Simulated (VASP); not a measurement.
# C2H2 on Si(100), buckled dimers, part 2 of 10

Wanted: the adsorption energy and geometry of C2H2 on Si(100), buckled dimers. The molecule starts over a dimer site, flat.

VASP 6.6.1, plane waves and PAW; the level of theory is named at each step.

So far: The starting structure; Surface relaxation.

## Step 2: Surface relaxation (continued)

Level of this step: PBE with D3(BJ); plane waves and PAW (Si, H) (VASP).

Step by step:

```
step  energy less that of the first step (eV)  largest force (eV/Å)
   1                                   0.0000                1.3284
   2                                  -0.4040                0.9798
   3                                  -0.7927                0.7884
   4                                  -0.8299                0.6747
   5                                  -0.8336                0.6566
   6                                  -0.9506                0.4075
   7                                  -0.9828                0.4563
   8                                  -1.0424                0.2531
   9                                  -1.0540                0.3433
  10                                  -1.0755                0.1332
  11                                  -1.0830                0.1482
  12                                  -1.0833                0.1267
  13                                  -1.0901                0.1037
  14                                  -1.0902                0.1065
  15                                  -1.0940                0.0482
  16                                  -1.0940                0.0554
  17                                  -1.0955                0.0387
  18                                  -1.0962                0.0512
  19                                  -1.0971                0.0255
```

The atoms that moved most (Å):

```
atom      dx      dy      dz  length
Si23   0.000  -0.227  -0.195   0.300
Si22   0.000   0.227  -0.195   0.300
Si21   0.000  -0.130  -0.173   0.217
Si24   0.000   0.130  -0.173   0.217
Si17   0.114   0.093   0.020   0.149
Si19  -0.114  -0.093   0.020   0.149
Si20   0.114  -0.093   0.020   0.149
Si18  -0.114   0.093   0.020   0.149
```

Final coordinates:

```xyz
32
Lattice="7.7075 0.0000 0.0000 0.0000 7.7075 0.0000 0.0000 0.0000 24.7653" Properties=species:S:1:pos:R:3
Si    0.0000    0.0000    8.5028
Si    3.8537    0.0000    8.5028
Si    0.0000    3.8537    8.5028
Si    3.8537    3.8537    8.5028
Si    1.9269    0.0000    9.8653
Si    5.7806    0.0000    9.8653
Si    1.9269    3.8537    9.8653
Si    5.7806    3.8537    9.8653
Si    1.9269    1.9160   11.1502
Si    5.7806    1.9377   11.1502
Si    1.9269    5.7717   11.2915
Si    5.7806    5.7895   11.2915
Si    0.0000    1.9269   12.4619
Si    3.8537    1.9269   12.4619
Si    0.0000    5.7806   12.6994
Si    3.8537    5.7806   12.6994
Si    0.1144    0.0928   13.9731
Si    3.7393    0.0928   13.9731
Si   -0.1144    3.7609   13.9731
Si    3.9682    3.7609   13.9731
Si    1.9269    0.6202   15.4419
Si    5.7806    0.9773   14.7201
Si    1.9269    2.8765   14.7201
Si    5.7806    3.2336   15.4419
H     0.0000    1.1026    7.5000
H     0.0000    6.6049    7.5000
H     3.8537    1.1026    7.5000
H     3.8537    6.6049    7.5000
H     0.0000    4.9563    7.5000
H     0.0000    2.7511    7.5000
H     3.8537    4.9563    7.5000
H     3.8537    2.7511    7.5000
```

Numbers from this step:

| Property | Result |
| --- | --- |
| electronic cycles | 160 |
| electrons | 104 |
| free energy (TOTEN) | -156.7565 eV |
| Fermi energy | -1.390 eV |
| metallic | no |
| dipole moment | 0, 0, 0.02578 e·Å |
| gap on the k-mesh | 0.2375 eV |
| least direct gap on the k-mesh | 0.4847 eV |

The run ended after 19 ionic steps, 1.097 eV below its first step, once the forces on the free atoms met EDIFFG = -0.03.

VASP counts the dipole in electrons times Å, so a positive number points the physical dipole along −c.

## Step 3: Potential and states of the slab

A static run writes the electrostatic potential without exchange and correlation (LVHAR), which is flat in the vacuum and gives the level to count from. The dipole correction cancels the field that unlike faces would set up across the vacuum.

Input file INCAR:

```
SYSTEM = Si3H
PREC = Normal
ENCUT = 400
EDIFF = 1E-06
NELM = 120
ISMEAR = 0
SIGMA = 0.05
LREAL = Auto
ALGO = Fast
GGA = PE
IVDW = 12
NBANDS = 80
LORBIT = 11
LWAVE = .FALSE.
LCHARG = .TRUE.
LASPH = .TRUE.
IDIPOL = 3
LDIPOL = .TRUE.
DIPOL = 0.5 0.5 0.435
LVHAR = .TRUE.
LVACPOTAV = .TRUE.
LELF = .TRUE.
NEDOS = 1500
```

Input file POSCAR:

```
Si3H
1.0
    7.7074639149      0.0000000000      0.0000000000
    0.0000000000      7.7074639149      0.0000000000
    0.0000000000      0.0000000000     24.7652700000
Si H
24 8
Direct
    0.0000000000      0.0000000000      0.3433344400
    0.5000000000      0.0000000000      0.3433344400
    0.0000000000      0.5000000000      0.3433344400
    0.5000000000      0.5000000000      0.3433344400
    0.2500000000      0.0000000000      0.3983510000
    0.7500000000      0.0000000000      0.3983510000
    0.2500000000      0.5000000000      0.3983510000
    0.7500000000      0.5000000000      0.3983510000
    0.2500000000      0.2485885412      0.4502343926
    0.7500000000      0.2514114588      0.4502343926
    0.2500000000      0.7488485333      0.4559406015
    0.7500000000      0.7511514667      0.4559406015
    0.0000000000      0.2500000000      0.5032010977
    0.5000000000      0.2500000000      0.5032010977
    0.0000000000      0.7500000000      0.5127924811
    0.5000000000      0.7500000000      0.5127924811
    0.0148481995      0.0120381523      0.5642206845
    0.4851518005      0.0120381523      0.5642206845
    0.9851518005      0.4879618477      0.5642206845
    0.5148481995      0.4879618477      0.5642206845
    0.2500000000      0.0804617279      0.6235315023
    0.7500000000      0.1267936922      0.5943830068
    0.2500000000      0.3732063078      0.5943830068
    0.7500000000      0.4195382721      0.6235315023
    0.0000000000      0.1430561400      0.3028434600
    0.0000000000      0.8569438600      0.3028434600
    0.5000000000      0.1430561400      0.3028434600
    0.5000000000      0.8569438600      0.3028434600
    0.0000000000      0.6430561400      0.3028434600
    0.0000000000      0.3569438600      0.3028434600
    0.5000000000      0.6430561400      0.3028434600
    0.5000000000      0.3569438600      0.3028434600
```

Input file KPOINTS:

```
Automatic mesh
0
Gamma
3 3 1
0 0 0
```

PAW data sets: Si and H (PBE family, release 64).

Started as:

```
$ mpirun -np 8 vasp_std
```

Output:

```text
[banner, memory and clock lines left out]
running    8 mpi-ranks, on    1 nodes
 distrk:  each k-point on    8 cores,    1 groups
 distr:  one band on    1 cores,    8 groups

 POSCAR found type information on POSCAR SiH
 POSCAR found :  2 types and      32 ions
|                                                                             |
|           W    W    AA    RRRRR   N    N  II  N    N   GGGG   !!!           |
|           W    W   A  A   R    R  NN   N  II  NN   N  G    G  !!!           |
|           W    W  A    A  R    R  N N  N  II  N N  N  G       !!!           |
|           W WW W  AAAAAA  RRRRR   N  N N  II  N  N N  G  GGG   !            |
|           WW  WW  A    A  R   R   N   NN  II  N   NN  G    G                |
|           W    W  A    A  R    R  N    N  II  N    N   GGGG   !!!           |
|                                                                             |
|     For optimal performance we recommend to set                             |
|       NCORE = 2 up to number-of-cores-per-socket                            |
|     NCORE specifies how many cores store one orbital (NPAR=cpu/NCORE).      |
|     This setting can greatly improve the performance of VASP for DFT.       |
|     The default, NCORE=1 might be grossly inefficient on modern             |
|     multi-core architectures or massively parallel machines. Do your        |
|     Unfortunately you need to use the default for GW and RPA                |
|     calculations (for HF NCORE is supported but not extensively tested      |
|     yet).                                                                   |
|                                                                             |

 LDA part: xc-table for (Slater+PW92), standard interpolation
 POSCAR, INCAR and KPOINTS ok, starting setup
 FFT: planning ... GRIDC
 FFT: planning ... GRID_SOFT
 FFT: planning ... GRID
 WAVECAR not read
 entering main loop
       N       E                     dE             d eps       ncg     rms          rms(c)
DAV:   1     0.437640654922E+03    0.43764E+03   -0.28664E+04   640   0.765E+02
DAV:   2    -0.103330428836E+03   -0.54097E+03   -0.52001E+03   880   0.163E+02
DAV:   3    -0.154194038079E+03   -0.50864E+02   -0.50111E+02   768   0.494E+01
DAV:   4    -0.155942233883E+03   -0.17482E+01   -0.17417E+01   928   0.109E+01
DAV:   5    -0.156010488929E+03   -0.68255E-01   -0.68207E-01   928   0.208E+00    0.191E+01
RMM:   6    -0.152050861880E+03    0.39596E+01   -0.27936E+00   725   0.308E+00    0.112E+01
RMM:   7    -0.150591818109E+03    0.14590E+01   -0.50689E+00   719   0.461E+00    0.155E+00
RMM:   8    -0.150551866412E+03    0.39952E-01   -0.45505E-01   798   0.191E+00    0.860E-01
RMM:   9    -0.150532760720E+03    0.19106E-01   -0.15931E-01   798   0.999E-01    0.332E-01
RMM:  10    -0.150534015030E+03   -0.12543E-02   -0.41797E-02   903   0.493E-01    0.272E-01
RMM:  11    -0.150533079481E+03    0.93555E-03   -0.71132E-03   804   0.229E-01    0.115E-01
RMM:  12    -0.150533179731E+03   -0.10025E-03   -0.49261E-03   817   0.163E-01    0.623E-02
RMM:  13    -0.150535061107E+03   -0.18814E-02   -0.14153E-03   838   0.966E-02    0.342E-02
RMM:  14    -0.150536459319E+03   -0.13982E-02   -0.62921E-04   822   0.573E-02    0.199E-02
RMM:  15    -0.150537274702E+03   -0.81538E-03   -0.26894E-04   867   0.360E-02    0.128E-02
RMM:  16    -0.150537704601E+03   -0.42990E-03   -0.80008E-05   805   0.199E-02    0.765E-03
RMM:  17    -0.150537929817E+03   -0.22522E-03   -0.29268E-05   793   0.126E-02    0.469E-03
RMM:  18    -0.150538049936E+03   -0.12012E-03   -0.14246E-05   730   0.810E-03    0.311E-03
RMM:  19    -0.150538176247E+03   -0.12631E-03   -0.10598E-05   740   0.630E-03    0.152E-03
RMM:  20    -0.150538226393E+03   -0.50146E-04   -0.47951E-06   687   0.399E-03    0.139E-03
RMM:  21    -0.150538266981E+03   -0.40588E-04   -0.28499E-06   660   0.270E-03    0.778E-04
RMM:  22    -0.150538284371E+03   -0.17389E-04   -0.10582E-06   599   0.176E-03    0.557E-04
RMM:  23    -0.150538289786E+03   -0.54151E-05   -0.40915E-07   507   0.115E-03    0.442E-04
RMM:  24    -0.150538290818E+03   -0.10322E-05   -0.89665E-08   359   0.793E-04    0.165E-04
RMM:  25    -0.150538290952E+03   -0.13458E-06   -0.19727E-08   256   0.660E-04
|                                                                             |
|           W    W    AA    RRRRR   N    N  II  N    N   GGGG   !!!           |
|           W    W   A  A   R    R  NN   N  II  NN   N  G    G  !!!           |
|           W    W  A    A  R    R  N N  N  II  N N  N  G       !!!           |
|           W WW W  AAAAAA  RRRRR   N  N N  II  N  N N  G  GGG   !            |
|           WW  WW  A    A  R   R   N   NN  II  N   NN  G    G                |
|           W    W  A    A  R    R  N    N  II  N    N   GGGG   !!!           |
|                                                                             |
|     Did not find any points to average over, which means that no vacuum     |
|     field-free region was found. Please increase the size of  your cell     |
|     in the dimension of the dipole correction to obtain accurate            |
|     workfunction values.                                                    |
|                                                                             |

   1 F= -.15675654E+03 E0= -.15675652E+03  d E =-.437996E-04
```

Wall time 43 s (8 MPI ranks of Intel Xeon 6975P-C (Granite Rapids), shared host); peak memory 1.9 GiB.

Parts of OUTCAR (step 3):

```text
 Found      4 irreducible k-points:

   NELECT =     104.0000    total number of electrons

 dipolmoment           0.000000      0.000000      0.025759 electrons x Angstroem

 E-fermi :  -1.3903

 k-point     1 :       0.0000    0.0000    0.0000
  band No.  band energies     occupation
    ...
     48      -2.1550      2.00000
     49      -2.0474      2.00000
     50      -2.0109      2.00000
     51      -1.7755      2.00000
     52      -1.7629      2.00000
     53      -1.2783      0.00154
     54      -0.4437      0.00000
     55      -0.3530      0.00000
     56      -0.2730      0.00000
     57      -0.0482      0.00000
    ...

 k-point     2 :       0.3333    0.0000    0.0000
  band No.  band energies     occupation
    ...
     48      -2.4858      2.00000
     49      -2.1311      2.00000
     50      -2.0610      2.00000
     51      -1.9441      2.00000
     52      -1.6013      2.00000
     53      -0.6573      0.00000
     54      -0.5155      0.00000
     55       0.1483      0.00000
     56       0.3322      0.00000
     57       0.5459      0.00000
    ...

 Edisp (eV)   -6.21825

  Total      -4.40532     5.39706    -5.49906     0.00000     0.00000     0.00000
  in kB      -4.79758     5.87762    -5.98871     0.00000     0.00000     0.00000
  external pressure =       -1.64 kB  Pullay stress =        0.00 kB

 POSITION                                       TOTAL-FORCE (eV/Angst)
 -----------------------------------------------------------------------------------
      0.00000      0.00000      8.50277         0.001455     -0.156464     -0.309942
      3.85373      0.00000      8.50277        -0.001455     -0.156464     -0.309942
      0.00000      3.85373      8.50277        -0.001455      0.156464     -0.309942
      3.85373      3.85373      8.50277         0.001455      0.156464     -0.309942
      1.92687      0.00000      9.86527        -0.000000     -0.464041     -0.333163
      5.78060      0.00000      9.86527        -0.000000     -0.280598     -0.294981
      1.92687      3.85373      9.86527        -0.000000      0.280598     -0.294981
      5.78060      3.85373      9.86527        -0.000000      0.464041     -0.333163
      1.92687      1.91599     11.15018        -0.000000      0.013026      0.019184
      5.78060      1.93774     11.15018        -0.000000     -0.013026      0.019184
      1.92687      5.77172     11.29149        -0.000000     -0.002062     -0.019715
      5.78060      5.78947     11.29149        -0.000000      0.002062     -0.019715
      0.00000      1.92687     12.46191        -0.000000      0.000000     -0.010348
      3.85373      1.92687     12.46191        -0.000000      0.000000     -0.010348
      0.00000      5.78060     12.69944        -0.000000      0.000000      0.005145
      3.85373      5.78060     12.69944        -0.000000      0.000000      0.005145
      0.11444      0.09278     13.97308         0.002904     -0.008656     -0.008167
      3.73929      0.09278     13.97308        -0.002904     -0.008656     -0.008167
      7.59302      3.76095     13.97308        -0.002904      0.008656     -0.008167
      3.96817      3.76095     13.97308         0.002904      0.008656     -0.008167
      1.92687      0.62016     15.44193        -0.000000      0.024628     -0.003950
      5.78060      0.97726     14.72006        -0.000000     -0.003949     -0.008870
      1.92687      2.87647     14.72006        -0.000000      0.003949     -0.008870
      5.78060      3.23358     15.44193        -0.000000     -0.024628     -0.003950
      0.00000      1.10260      7.50000         0.005266      0.112204      0.337426
      0.00000      6.60486      7.50000        -0.010843     -0.092391      0.304031
      3.85373      1.10260      7.50000        -0.005266      0.112204      0.337426
      3.85373      6.60486      7.50000         0.010843     -0.092391      0.304031
      0.00000      4.95633      7.50000         0.010843      0.092391      0.304031
      0.00000      2.75113      7.50000        -0.005266     -0.112204      0.337426
      3.85373      4.95633      7.50000        -0.010843      0.092391      0.304031
      3.85373      2.75113      7.50000         0.005266     -0.112204      0.337426
 -----------------------------------------------------------------------------------
    total drift:                                0.000000      0.000000     -0.041292

  FREE ENERGIE OF THE ION-ELECTRON SYSTEM (eV)
  ---------------------------------------------------
  free  energy   TOTEN  =      -156.7565397340 eV

  energy  without entropy=     -156.7564959344  energy(sigma->0) =     -156.75651783

 vacuum level on the upper side and lower side of the slab         3.623         3.545

[... 9 parts as in an earlier step ...]

[... 4 further parts left out ...]
```

This step gave:

```
electronic cycles                                 : 25
dipole moment                                     : 0, 0, 0.02576 e·Å
vacuum levels                                     : 3.623, 3.545 eV
ionisation potentials of the upper and lower face : 5.139, 5.061 eV
electron affinities of the upper and lower face   : 4.901, 4.823 eV
least direct gap on the k-mesh                    : 0.4846 eV
```

The density of states has structure finer than the step of the table below, so its rows give means over 1 eV, whole bins alone (the curve runs from -12.0 to 5.47 eV). Peaks (eV: height): total -2.2: 28.5, 3.3: 29.4, 3.6: 29.1, 4.4: 28.5; Si s -9.3: 9.10, -8.7: 6.53, -8.6: 7.58, -7.8: 6.29; Si p -2.2: 8.42, -1.9: 7.79, -1.7: 8.71, -0.9: 8.04; H s -4.8: 1.88, -4.1: 1.62, -3.9: 1.85, -2.2: 2.31.

Means over bins of 0.060 eV. Table of density of states by energy, zero at the valence-band top; means over each step; values in states/eV/cell:

```csv
energy (eV),total,Si s,Si p,H s
-11,2.63,1.09,0.0483,0.00956
-10,6.01,2.47,0.180,0.0732
-9,9.15,3.74,0.373,0.244
-8,7.62,2.98,0.412,0.363
-7,4.50,1.56,0.412,0.232
-6,8.95,2.64,1.24,0.310
-5,6.52,1.32,1.06,0.570
-4,9.69,0.946,2.22,0.826
-3,13.8,0.586,4.18,0.475
-2,18.8,0.476,6.26,0.978
-1,11.1,0.178,4.00,0.424
0,5.52,0.317,1.71,0.0415
1,3.93,0.241,0.939,0.0211
2,10.5,1.14,1.46,0.134
3,16.9,1.50,2.68,0.186
4,19.3,1.06,3.39,0.191
```

The planar average of the electrostatic potential oscillates, so the rows of the table below give means over windows of 1.38 Å about each position, cut where the curve ends. Its maxima inside the range that stand out by 2 % of the span (Å: eV): 9.1: -3.15, 10.5: -3.35, 11.9: -3.48, 13.3: -3.24. Its minima: 8.6: -7.19, 9.8: -7.72, 11.2: -7.66, 12.6: -7.41, 14.1: -9.10.

Zero at the Fermi level. Planar average of the electrostatic potential against height; means over each step:

```csv
height (Å),planar average of the electrostatic potential (eV)
0.69,4.94
2.07,4.94
3.45,4.94
4.83,4.93
6.21,4.74
7.59,0.296
8.97,-5.34
10.35,-5.67
11.73,-5.65
13.11,-5.57
14.49,-7.09
15.87,0.0507
17.25,4.75
18.63,5.01
20.01,5.01
21.39,5.01
22.77,4.99
24.15,4.94
```

Density of states in the PAW spheres, an atom over height of the layer and energy from the Fermi level.

Values in states/eV, 22 rows by 10 columns, each cell a mean:
```
0.000 0.000 0.003 0.006 0.002 0.012 0.002 0.011 0.068 0.018
0.001 0.008 0.014 0.039 0.011 0.080 0.007 0.051 0.100 0.206
0.008 0.069 0.060 0.158 0.063 0.195 0.050 0.126 0.220 0.437
0.026 0.085 0.142 0.124 0.079 0.082 0.071 0.129 0.129 0.172
0.049 0.130 0.178 0.227 0.245 0.173 0.262 0.205 0.246 0.270
0.104 0.256 0.224 0.250 0.220 0.235 0.266 0.290 0.257 0.232
0.112 0.361 0.331 0.203 0.256 0.266 0.258 0.288 0.187 0.252
0.151 0.345 0.340 0.310 0.364 0.252 0.268 0.238 0.175 0.213
0.083 0.248 0.260 0.219 0.279 0.186 0.251 0.174 0.178 0.120
0.066 0.201 0.265 0.252 0.234 0.197 0.212 0.196 0.186 0.144
0.056 0.160 0.190 0.228 0.194 0.245 0.214 0.194 0.171 0.133
0.108 0.232 0.150 0.148 0.126 0.162 0.172 0.158 0.118 0.090
0.124 0.193 0.077 0.041 0.031 0.065 0.059 0.065 0.065 0.064
0.079 0.093 0.048 0.074 0.086 0.099 0.108 0.144 0.182 0.160
0.082 0.088 0.043 0.137 0.052 0.131 0.055 0.095 0.118 0.098
0.044 0.063 0.119 0.109 0.160 0.081 0.112 0.153 0.141 0.122
0.027 0.069 0.180 0.157 0.209 0.094 0.131 0.107 0.159 0.155
0.041 0.129 0.218 0.213 0.145 0.259 0.156 0.198 0.133 0.106
0.051 0.154 0.203 0.143 0.156 0.160 0.163 0.070 0.062 0.080
0.039 0.091 0.110 0.051 0.053 0.095 0.183 0.067 0.103 0.155
0.017 0.062 0.092 0.058 0.096 0.046 0.060 0.074 0.049 0.053
0.039 0.204 0.046 0.081 0.144 0.195 0.107 0.110 0.196 0.168
```
Columns: height of the layer (Å) from 7.5 to 15.4 (not evenly spaced); rows upwards: energy from the Fermi level (eV) from -7.9 to 0.5.

Force (size) by element, in eV/Å:

| element | atoms | mean | spread (r.m.s.) | least | largest |
| --- | --- | --- | --- | --- | --- |
| Si | 24 | 0.149 | 0.198 | 0.005 | 0.571 |
| H | 8 | 0.337 | 0.019 | 0.318 | 0.356 |

The atoms with the largest values:

```csv
atom,"x, y, z (Å)",force (eV/Å)
Si8,"5.78, 3.85, 9.87","0.000, 0.464, -0.333"
Si5,"1.93, 0.00, 9.87","0.000, -0.464, -0.333"
Si7,"1.93, 3.85, 9.87","0.000, 0.281, -0.295"
Si6,"5.78, 0.00, 9.87","0.000, -0.281, -0.295"
H25,"0.00, 1.10, 7.50","0.005, 0.112, 0.337"
H27,"3.85, 1.10, 7.50","-0.005, 0.112, 0.337"
H32,"3.85, 2.75, 7.50","0.005, -0.112, 0.337"
H30,"0.00, 2.75, 7.50","-0.005, -0.112, 0.337"
```

ELF in the cb plane at fractional x = 0.000, with atoms of Si and H within 0.2 Å of it. It is the smooth field of the valence electrons, not physical close to the nuclei.

Ten even steps from '0' (0.00) to '9' (1.00), each cell a mean:
```
00000000000001000125776215641000013677435652
00000000000000011479999734421000124799875531
00000000000000002699999853210001345799975320
00000000000000001369999631000013553588863100
00000000000000000013443100000014652146642000
00000000000000000013443200000014652146642000
00000000000000001379999631000013543588863100
00000000000000002699999853210001345799975320
00000000000000011379999734431000124789865531
00000000000001000125776215641000013676435652
00000000000000000013553015641000013563014653
00000000000001000257998524531000125786325642
00000000000000012589999844310001347898644431
00000000000000001589999842100013446898643210
00000000000000000146776410000024532577421000
00000000000000000012332100000125520256310000
00000000000000000146887410000024532577421000
00000000000000001589999842100013446898643210
00000000000000012589999844310001247898644431
00000000000001000247898524531000125786325642
00000000000000000013553015641000013563014653
```
Columns run along c (16.0 Å, from fractional 0.00 to 0.65 of the cell), rows up along b (7.7 Å). Atoms in or near the plane, at fractional coordinates: Si at (0.34, 0.00), Si at (0.34, 0.50), Si at (0.50, 0.25), Si at (0.51, 0.75), Si at (0.56, 0.01), Si at (0.56, 0.49), H at (0.30, 0.14), H at (0.30, 0.86), H at (0.30, 0.64), H at (0.30, 0.36).

[end of part 2 of 10]

[Lines on the potential files, build, host, timing and source positions are cut from VASP's logs without a mark.]

[Logs are printed without paths, hosts, clocks, repeated set-up lines and the standing remarks that a program may print on its own settings, such as how far it seeks lower states.]

[Hosts, paths, dates, database ids (printed as entryN), source tags and the programs' standing remarks are cut or masked in the printed files.]

[Runs that stopped without an error message from VASP are left out.]

[In band tables of VASP the shares of atoms and orbitals are scaled to a sum of 1 inside the atoms' spheres.]
